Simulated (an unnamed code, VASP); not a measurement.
# Cross-check of TiC (TiC strained to the junction's net) between VASP and the unnamed code

Wanted: the spread between two codes on one cell, functional and k mesh. The cell is generated by rule, not measured, and may not be a known phase. The structure shown is the end of the unnamed-code relaxation below.

Calculated with the unnamed code; plane waves, with VASP 6.6.1 beside it; PBE.

### Step 1. Starting point

Symmetry: R-3m, No. 166, trigonal system. Conventional cell: a = 3.090 Å, b = 3.090 Å, c = 7.468 Å, α = 90.00°, β = 90.00°, γ = 120.00°. Ti has 6 C at 2.18 Å nearest. Nearest to C lie 6 Ti at 2.18 Å. Farther neighbours are not listed.

### Step 2. The unnamed code: relaxation, PBE

The unnamed code runs on its default PAW (the set named soft_2) files.

This run makes the geometry at which the two programs are then compared.

input.yaml reads:

```yaml
crystal:
  lattice:
    - [3.09, 0.0, 0.0]
    - [-1.545, 2.6760184977, 0.0]
    - [0.0, 0.0, 7.4513796809]
  atoms:
    - { symbol: Ti, position: [0.0, 0.0, 0.0] }
    - { symbol: C, position: [0.3333333333, 0.6666666667, 0.1666666667] }
    - { symbol: Ti, position: [0.6666666667, 0.3333333333, 0.3333333333] }
    - { symbol: C, position: [0.0, 0.0, 0.5] }
    - { symbol: Ti, position: [0.3333333333, 0.6666666667, 0.6666666667] }
    - { symbol: C, position: [0.6666666667, 0.3333333333, 0.8333333333] }
kpoints:
  mp_grid: { grid: [12, 12, 4] }
scf:
  occupations: { method: fermi_dirac, width: 0.1 }
  max_iter: 150
hamiltonian:
  xc: pbe
relax:
  f_tol: 0.01
  max_steps: 40
  cell: { fix: [a, b, angles] }
```

The run is started by

```
> dft run input.yaml --threads 4 --pin off --max-ram 10240MiB --backend cpu --events-out ev --progress --plain --runs-dir out
```

Numbers of over 12 decimals in the logs are rounded to 6 here.

The program printed:

```text
Engine: dft, aarch64-unknown-linux-gnu
Pseudopotentials: kind: paw
Pseudopotential: Ti, paw, valence charge 12, recommended cutoff 420 eV (normal), Ti.paw
Pseudopotential: C, paw, valence charge 4, recommended cutoff 420 eV (normal), C.paw
Functional definition: PBE
  parameter kappa = 0.804
  parameter beta = 0.066725
  exchange = pbe_x(kappa = kappa, mu = beta*pi^2/3)
  correlation = pbe_c(beta = beta)
Crystal: 6 atoms, lattice volume = 61.615 Å³
Basis set: ecut = 420 eV, 1213 PW (Γ), exchange–correlation on 48×48×100 points (8 copies of the dense FFT grid, shifted against one another)
Bands: 30, of which v1, the nominal top of the filled ones, is band 24 counted from 1 (23 counted from 0)
Symmetry: 36 space group operations
Space group: R-3m (ITA 166), of the structure as read, at distance tolerance 3.9e-5 Å
k-points: 69 of 576
Non-local potential: Ti, projectors of the file, l = 0: 3, l = 1: 2, l = 2: 3, l = 3: 1
Non-local potential: C, projectors of the file, l = 0: 2, l = 1: 2, l = 2: 1
PAW form: soft (Blöchl's): semilocal exchange-correlation on the pseudo side does not see the compensation charge
PAW one-centre angular grid: Ti, 590 points (default); XC on 64 Gauss nodes
PAW one-centre angular grid: C, 110 points (default); XC on 64 Gauss nodes
Initial density: superposition of atomic densities (neutral atoms: chi_scale 0, normalization atom), corrected by the library's trained network
Initial wavefunctions: pseudopotential atomic-orbital guess
Functional: x = pbe(κ = 0.804, μ = 0.219515), c = pbe(β = 0.066725)
SCF iter   1: F=—  HF=-8256.817295 eV  |F-HF|=—  |Δ(HF+E_count)|=         —  Δρ=3.69e-3  dr2=5.68e-3  ethr=1.77e-3  ⟨swp⟩=4.0  Hψ=7761  notcnv=0
preconditioner: auto → Kerker (q_TF=auto, 2.617 Å⁻¹)  [metal: Δε(μ)=0.060 eV  Ē_g=6.706 eV  σ=0.100 eV  W_gap=0.15  n_scr=24 (ndim 8)  ℏωp=23.2 eV  f_vac=0.000  D(μ)=0.90/eV (n_scr^D=2)]
SCF iter   2: F=—  HF=-8256.816217 eV  |F-HF|=—  |Δ(HF+E_count)|=   1.08e-3  Δρ=1.77e-3  dr2=8.66e-4  ethr=1.18e-5  ⟨swp⟩=2.3  Hψ=3219  notcnv=0
SCF iter   3: F=—  HF=-8256.816258 eV  |F-HF|=—  |Δ(HF+E_count)|=   4.01e-5  Δρ=9.84e-4  dr2=2.85e-4  ethr=1.80e-6  ⟨swp⟩=2.1  Hψ=2479  notcnv=0
SCF iter   4: F=—  HF=-8256.816267 eV  |F-HF|=—  |Δ(HF+E_count)|=   9.85e-6  Δρ=1.25e-4  dr2=7.61e-6  ethr=5.94e-7  ⟨swp⟩=2.4  Hψ=2666  notcnv=0
SCF iter   5: F=—  HF=-8256.816250 eV  |F-HF|=—  |Δ(HF+E_count)|=   1.74e-5  Δρ=2.38e-5  dr2=1.92e-7  ethr=1.58e-8  ⟨swp⟩=2.0  Hψ=2895  notcnv=0
SCF iter   6: F=-8256.816250 eV  HF=-8256.816250 eV  |F-HF|=1.80e-9  |Δ(HF+E_count)|=   1.62e-9  Δρ=7.48e-6  dr2=2.25e-8  ethr=2.08e-10  ⟨swp⟩=4.0  Hψ=6140  notcnv=0
SCF 1 converged in 6 iterations: F = -8256.816250 eV  dr2 = 2.25e-8
  greatest PAW one-centre occupation: 0.999 electrons in one spin orbital (limit 2), on the Ti atom at site 4 (counted from 0), in its partial waves of l = 0
relax step   1: F+E_penalty+E_count = -8256.81625008 eV  Δ(F+E_penalty+E_count) = +0.000e0 eV  max|allowed force component| = 9.758e-26 eV/Å  Δτ_max = 0.0000 Å  P = -2.379 GPa  Ω = 61.615 Å³  fix = [a, b, alpha, beta, gamma]  reactions: a -4.090, b -4.090 GPa  (6 SCF iters, dr2 threshold 1.00e-7 eV, accepted)
[...]
relax step   2: F+E_penalty+E_count = -8256.81636691 eV  Δ(F+E_penalty+E_count) = -1.168e-4 eV  max|allowed force component| = 9.594e-26 eV/Å  Δτ_max = 0.0000 Å  P = -3.085 GPa  Ω = 61.795 Å³  energy of the carried Pulay correction = -2.979e-4 eV  fix = [a, b, alpha, beta, gamma]  reactions: a -4.476, b -4.476 GPa  (4 SCF iters, dr2 threshold 6.00e-7 eV, accepted)
[...]
relax step   3: F+E_penalty+E_count = -8256.81647273 eV  Δ(F+E_penalty+E_count) = -1.058e-4 eV  max|allowed force component| = 9.252e-26 eV/Å  Δτ_max = 0.0000 Å  P = -2.927 GPa  Ω = 61.754 Å³  energy of the carried Pulay correction = -2.309e-4 eV  fix = [a, b, alpha, beta, gamma]  reactions: a -4.390, b -4.390 GPa  (3 SCF iters, dr2 threshold 2.30e-7 eV, accepted)
[...]
relax step   4: F+E_penalty+E_count = -8256.81671349 eV  Δ(F+E_penalty+E_count) = -2.408e-4 eV  max|allowed force component| = 8.116e-26 eV/Å  Δτ_max = 0.0000 Å  P = -2.922 GPa  Ω = 61.754 Å³  fix = [a, b, alpha, beta, gamma]  reactions: a -4.387, b -4.387 GPa  stress off target by 7.17e-3 GPa on what of the cell is left free  SCF on the basis re-selected at this cell (its energy is not comparable with the rows above)  (5 SCF iters)
basis re-selected at this cell: Δ(F+E_penalty+E_count) = -2.408e-4 eV, ΔP = +0.005 GPa vs the last step (what re-selecting the basis moved, of the pressure what is left beyond the Pulay correction that the steps carried, after the strain that the cell walked since its last selection, with what the two solves' SCF thresholds leave and, on support functions, any second-order correction that the steps lacked; it is no m [...]
SCF converged after 5 iterations
Free energy (F): -8256.816713 eV
Harris-Foulkes:  -8256.816713 eV  (|F-HF|=7.28e-12)
Internal energy: -8256.786450 eV  (E = F + TS)
E sigma→0 (E₀):  -8256.801582 eV
Entropy (-TS):   -0.030264 eV (-5.044 meV/atom)
Fermi energy:    14.489115 eV
--- Per-component energies (eV) ---
  E_band       = -343.672846
  E_kinetic    = 1084.572804
  E_local      = -2349.810277  (includes V_loc(G=0)·N_el)
  E_nonlocal   = 95.719411
  E_hartree    = 951.228954
  E_xc         = -441.545054
  E_vxc        = -551.340624  (∫ρ·V_xc dr)
  E_paw        = -3435.438601  (= ΣΔE_a)
  E_vpaw       = -525.272648  (= ΣTr[D̂ρ^β])
  E_aug_tail   = 0.000454  (compensation charges beyond the density's cutoff)
  E_ewald      = -4161.514140
  E_smearing   = -0.030264  (= −TS)
  E_closure    = 0.000000  (closes the sum)
  Σ components = -8256.816713   (vs F -8256.816713, Δ=0.00e0)
--- Forces (eV/Å), atoms counted from 1 ---
  atom   1  Ti     0.00000000     0.00000000     0.00000000
  atom   2  C      0.00000000     0.00000000     0.00000000
  atom   3  Ti    -0.00000000    -0.00000000    -0.00000000
  atom   4  C     -0.00000000     0.00000000     0.00000000
  atom   5  Ti     0.00000000     0.00000000     0.00000000
  atom   6  C      0.00000000     0.00000000     0.00000000
  max |Σ_I F_I| component: 1.73e-26 eV/Å
--- Stress (GPa, compression-positive) ---
       -4.387309       0.000000       0.000000
       -0.000000      -4.387309       0.000000
        0.000000       0.000000       0.007168
  P = ⅓ Tr σ = -2.9225 GPa (-29.225 kbar)
--- Relaxed structure (3 steps of the walk, 3 accepted, 1 SCFs on fresh bases) ---
  F+E_penalty+E_count = -8256.81671349 eV   max|allowed force component| = 8.116e-26 eV/Å   (the final SCF, on the basis selected at the relaxed cell)
  cell:  # Å, volume = 61.7544 Å³
    - [3.090000, 0, 0]
    - [-1.545000, 2.676018, 0]
    - [0, 0, 7.468276]
  atoms:
    - { symbol: Ti, position: [0, 0, 0] }
    - { symbol: C, position: [0.333333, 0.666667, 0.166667] }
    - { symbol: Ti, position: [0.666667, 0.333333, 0.333333] }
    - { symbol: C, position: [0, 0, 0.5] }
    - { symbol: Ti, position: [0.333333, 0.666667, 0.666667] }
    - { symbol: C, position: [0.666667, 0.333333, 0.833333] }
```

Wall time 6.3 s (4 threads of Arm Neoverse V1, shared host); peak memory 0.43 GiB.

### Step 3. VASP: single point, PBE

The same cell, functional, mesh and smearing now go to VASP, with its own data sets.

Lines of VASP's logs that name or quote its potential files are left out.

INCAR reads:

```
SYSTEM = TiC
PREC = Accurate
ENCUT = 600
EDIFF = 1E-06
NELM = 120
ISMEAR = -1
SIGMA = 0.1
LREAL = .FALSE.
ALGO = Normal
GGA = PE
NBANDS = 30
LASPH = .TRUE.
LORBIT = 11
LWAVE = .FALSE.
LCHARG = .FALSE.
ISIF = 2
GGA_COMPAT = .FALSE.
KPAR = 2
```

POSCAR reads:

```
TiC
1.0
    3.0900000000      0.0000000000      0.0000000000
   -1.5450000000      2.6760184977      0.0000000000
    0.0000000000      0.0000000000      7.4682764139
Ti C
3 3
Direct
    0.0000000000      0.0000000000      0.0000000000
    0.6666666667      0.3333333333      0.3333333333
    0.3333333333      0.6666666667      0.6666666667
    0.3333333333      0.6666666667      0.1666666667
    0.0000000000      0.0000000000      0.5000000000
    0.6666666667      0.3333333333      0.8333333333
```

KPOINTS reads:

```
Automatic mesh
0
Gamma
12 12 4
0 0 0
```

PAW data sets: Ti_sv and C (PBE family, release 64).

The run is started by

```
> mpirun -np 2 vasp_std
```

The program printed:

```text
[banner, memory and clock lines left out]
running    2 mpi-ranks, on    1 nodes
 distrk:  each k-point on    1 cores,    2 groups
 distr:  one band on    1 cores,    1 groups

 POSCAR found type information on POSCAR TiC
 POSCAR found :  2 types and       6 ions
 LDA part: xc-table for (Slater+PW92), standard interpolation
 POSCAR, INCAR and KPOINTS ok, starting setup
 FFT: planning ... GRIDC
 FFT: planning ... GRID_SOFT
 FFT: planning ... GRID
 WAVECAR not read
 entering main loop
       N       E                     dE             d eps       ncg     rms          rms(c)
DAV:   1     0.622717586266E+03    0.62272E+03   -0.25887E+04  4140   0.215E+03
DAV:   2     0.244472533378E+02   -0.59827E+03   -0.58096E+03  4158   0.601E+02
DAV:   3    -0.664228035545E+02   -0.90870E+02   -0.87158E+02  6986   0.188E+02
DAV:   4    -0.727910463621E+02   -0.63682E+01   -0.63386E+01  6166   0.479E+01
DAV:   5    -0.730537535273E+02   -0.26271E+00   -0.26259E+00  6216   0.904E+00    0.312E+01
DAV:   6    -0.578042939832E+02    0.15249E+02   -0.14742E+02  5846   0.845E+01    0.116E+01
DAV:   7    -0.561737527954E+02    0.16305E+01   -0.22492E+01  5764   0.319E+01    0.706E+00
DAV:   8    -0.561442317819E+02    0.29521E-01   -0.18356E+00  5698   0.111E+01    0.163E+00
DAV:   9    -0.561264687376E+02    0.17763E-01   -0.29430E-01  5994   0.438E+00    0.849E-01
DAV:  10    -0.561348608104E+02   -0.83921E-02   -0.56188E-02  5404   0.242E+00    0.638E-01
DAV:  11    -0.561321054222E+02    0.27554E-02   -0.18004E-02  5462   0.133E+00    0.558E-02
DAV:  12    -0.561321598227E+02   -0.54401E-04   -0.12686E-03  6364   0.246E-01    0.716E-02
DAV:  13    -0.561321094309E+02    0.50392E-04   -0.35249E-04  5960   0.131E-01    0.152E-02
DAV:  14    -0.561321112844E+02   -0.18535E-05   -0.25959E-05  6292   0.356E-02    0.957E-03
DAV:  15    -0.561321092478E+02    0.20365E-05   -0.16211E-05  5440   0.262E-02    0.473E-03
DAV:  16    -0.561321091915E+02    0.56325E-07   -0.77016E-07  3188   0.834E-03
   1 F= -.56132109E+02 E0= -.56116918E+02  d E =-.303821E-01
```

OUTCAR, selected parts (step 3):

```text
ion  position               nearest neighbor table
   1  0.000  0.000  0.000-   4 2.18   6 2.18   6 2.18   4 2.18   6 2.18   4 2.18
   2  0.667  0.333  0.333-   4 2.18   4 2.18   5 2.18   4 2.18   5 2.18   5 2.18
   3  0.333  0.667  0.667-   6 2.18   6 2.18   5 2.18   6 2.18   5 2.18   5 2.18
   4  0.333  0.667  0.167-   2 2.18   2 2.18   1 2.18   2 2.18   1 2.18   1 2.18
   5  0.000  0.000  0.500-   2 2.18   3 2.18   2 2.18   3 2.18   2 2.18   3 2.18
   6  0.667  0.333  0.833-   3 2.18   3 2.18   1 2.18   3 2.18   1 2.18   1 2.18

  LATTYP: Found a hexagonal cell.
 ALAT       =     3.0900000000
 C/A-ratio  =     2.4169179333

 Subroutine GETGRP returns: Found 12 space group operations
 (whereof 12 operations were pure point group operations)

The static configuration has the point symmetry D_3d.

 Found     69 irreducible k-points:

   k-points           NKPTS =     69   k-points in BZ     NKDIM =     69   number of bands    NBANDS=     30

   dimension x,y,z NGX =    28 NGY =   28 NGZ =   60
   dimension x,y,z NGXF=    56 NGYF=   56 NGZF=  120

   ENCUT  =  600.0 eV  44.10 Ry    6.64 a.u.   6.17  6.17 14.92*2*pi/ulx,y,z

   NELECT =      48.0000    total number of electrons

 k-points in reciprocal lattice and weights: Automatic mesh
   0.00000000  0.00000000  0.00000000       0.002
   0.08333333 -0.00000000  0.00000000       0.010
   0.16666667 -0.00000000  0.00000000       0.010
   0.25000000 -0.00000000  0.00000000       0.010
   0.33333333 -0.00000000  0.00000000       0.010
   0.41666667 -0.00000000  0.00000000       0.010
   0.50000000 -0.00000000  0.00000000       0.005
   0.08333333  0.08333333  0.00000000       0.010
   0.16666667  0.08333333  0.00000000       0.021
[...]
0.33333333  0.25000000  0.50000000       0.021
   0.33333333  0.33333333  0.50000000       0.003

 average (electrostatic) potential at core
       1 -71.3834       2 -71.3834       3 -71.3834       4 -44.5852       5 -44.5852
       6 -44.5852

 E-fermi :   9.2770

 k-point     1 :       0.0000    0.0000    0.0000
  band No.  band energies     occupation
    ...
     17       5.2221      2.00000
     18       6.8719      2.00000
     19       6.8719      2.00000
     20       6.8719      2.00000
     21       6.8719      2.00000
     22       9.9039      0.00378
     23       9.9039      0.00378
     24      10.0290      0.00108
     25      10.8821      0.00000
     26      10.8821      0.00000
    ...

 k-point     2 :       0.0833   -0.0000    0.0000
  band No.  band energies     occupation
    ...
     18       6.7486      2.00000
     19       6.7606      2.00000
     20       6.9664      2.00000
     21       7.0888      2.00000
     22       9.2958      0.90623
     23       9.5328      0.14383
     24       9.5637      0.10763
     25      10.1154      0.00046
     26      10.5162      0.00001
     27      11.1054      0.00000
    ...

 k-point     3 :       0.1667   -0.0000    0.0000
  band No.  band energies     occupation
    ...
     20       6.8385      2.00000
     21       7.4348      2.00000
     22       8.0210      1.99999
     23       8.5967      1.99778
     24       8.7722      1.98723
     25      10.2366      0.00014
     26      10.5462      0.00001
     27      10.7421      0.00000
     28      11.2248      0.00000
     29      11.7579      0.00000
    ...

  Total       -1.6440148     -1.6440148      0.0435856      0.0000000      0.0000000      0.0000000
  in kB      -42.6528774    -42.6528774      1.1307991      0.0000000      0.0000000      0.0000000
  external PRESSURE =     -28.0583186 kB  Pullay stress =       0.0000000 kB

  energy-cutoff  :      600.00
  volume of cell :       61.75
      direct lattice vectors                 reciprocal lattice vectors
     3.090000000  0.000000000  0.000000000     0.323624595  0.186844747  0.000000000
    -1.545000000  2.676018498  0.000000000     0.000000000  0.373689495  0.000000000
     0.000000000  0.000000000  7.468276414     0.000000000  0.000000000  0.133899704

 POSITION                                       TOTAL-FORCE (eV/Angst)
 -----------------------------------------------------------------------------------
      0.00000      0.00000      0.00000        -0.000000      0.000000      0.000000
      1.54500      0.89201      2.48943        -0.000000     -0.000000     -0.000000
     -0.00000      1.78401      4.97885         0.000000      0.000000      0.000000
     -0.00000      1.78401      1.24471        -0.000000      0.000000      0.000000
      0.00000      0.00000      3.73414         0.000000      0.000000      0.000000
      1.54500      0.89201      6.22356        -0.000000     -0.000000      0.000000
 -----------------------------------------------------------------------------------
    total drift:                               -0.000000      0.000000      0.000000

  FREE ENERGIE OF THE ION-ELECTRON SYSTEM (eV)
  ---------------------------------------------------
  free  energy   TOTEN  =       -56.1321091915 eV

  energy  without entropy=      -56.1017270645  energy(sigma->0) =      -56.11691813

 total charge
# of ion       s       p       d       tot
------------------------------------------
    1        2.196   6.240   1.936  10.372
    2        2.196   6.240   1.936  10.372
    3        2.196   6.240   1.936  10.372
    4        0.893   1.497   0.000   2.390
    5        0.893   1.497   0.000   2.390
    6        0.893   1.497   0.000   2.390
--------------------------------------------------
tot          9.266  23.210   5.809  38.285

[... 3 further parts left out ...]
```

The run ends at a pressure of -2.81 GPa.

### Step 4. Comparison

Known differences besides the potentials themselves: the cutoff is 420 eV in the unnamed code and 600 eV in VASP; the unnamed code's pressure holds a Pulay correction, VASP's none. Total energies have different zeros and are not compared.

The two programs side by side:

```
      quantity  unnamed  VASP  difference
pressure (GPa)   -2.92  -2.81       -0.12
```

### Step 5. Outcome

```yaml
difference_in_pressure_single_point_pbe: -0.12 GPa
```

The difference in pressure is -0.12 GPa (single point, PBE), within the 1 GPa picked in this series as the mark of a large difference. Such differences can come from data sets, numerical settings and the points named under the comparisons, not from the functional's error against experiment.

[Lines on the potential files, build, host, timing and source positions are cut from VASP's logs without a mark.]

[Logs are printed without paths, hosts, clocks, repeated set-up lines and the standing remarks that a program may print on its own settings, such as how far it seeks lower states.]

[Hosts, paths, dates, database ids (printed as entryN), source tags and the programs' standing remarks are cut or masked in the printed files.]

[VASP runs that did not converge can be left out without a line of their own.]
